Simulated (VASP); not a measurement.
**NaCr: relaxation of the atoms with PBEsol**

Crystal: NaCr.

```
Na Cr
1.0
     3.26383    0.00000    0.00000
     0.00000    3.26383    0.00000
     0.00000    0.00000    3.26383
Na Cr
1 1
Direct
  0.50000 0.50000 0.50000
  0.00000 0.00000 0.00000
```

The cell was built by a generator and needn't be a form met in nature.

- Program: VASP 6.6.1
- Task: relaxation of the atoms
- Functional: PBEsol
- Potentials or basis: VASP PAW PBE potentials, release 64 (Na_pv, Cr_pv)
- Cutoff: 520 eV
- k mesh: 8 × 8 × 8
- Occupations: methfessel-paxton, width 0.2 eV
- Spin: collinear spin, ferromagnetic start
- Starting moments: [0.0, 3.0] μB
- Further INCAR settings: ALGO = Normal; EDIFF = 1e-06; IBRION = 2; EDIFFG = -0.005; NSW = 60

```json
{"Pressure after relaxing": "13.2 GPa", "Band gap on the k mesh": "none (metal or under the smearing width)", "Net moment": "4.54 μB per cell", "Site moments": "Na +0.01; Cr +3.90 μB", "Valence electrons inside the program's atomic spheres": "Na 6.20; Cr 10.58"}
```

Final structure:
```
Na Cr
1.0
     3.26383    0.00000    0.00000
     0.00000    3.26383    0.00000
     0.00000    0.00000    3.26383
Na Cr
1 1
Direct
  0.50000 0.50000 0.50000
  0.00000 0.00000 0.00000
```

Levels at points of the mesh, in eV from the Fermi level:
Spin up:
```tsv
k point	band 10	band 11	band 12	band 13	band 14	band 15
(0.00, 0.00, 0.00)	-0.70	-0.70	-0.70	6.20	7.52	7.52
(0.50, 0.00, 0.00)	-1.21	-1.21	-0.64	0.44	6.20	9.26
(0.50, 0.50, 0.00)	-1.18	-0.18	0.43	0.43	2.24	5.97
(0.50, 0.50, 0.50)	-0.15	-0.15	2.70	2.70	2.70	6.20
```
Spin down:
```csv
k point,band 4,band 5,band 6,band 7,band 8,band 9,band 10,band 11
"(0.00, 0.00, 0.00)",-23.43,-23.43,-23.43,-5.12,0.52,0.52,2.94,2.94
"(0.50, 0.00, 0.00)",-23.53,-23.42,-23.42,-2.06,-1.22,1.06,2.20,2.20
"(0.50, 0.50, 0.00)",-23.51,-23.51,-23.42,-0.25,0.17,1.54,1.54,2.26
"(0.50, 0.50, 0.50)",-23.50,-23.50,-23.50,0.55,0.55,0.55,3.39,3.39
```

Wall time 30 s on 1 thread of Intel(R) Xeon(R) Platinum 8175M CPU @ 2.50GHz (Skylake/Cascade Lake) (shared host), peak memory 0.16 GiB.

Caveat: the relaxation stopped at its first step, so nothing moved; the PAW data sets were made with another functional, which shifts forces and pressure a little.
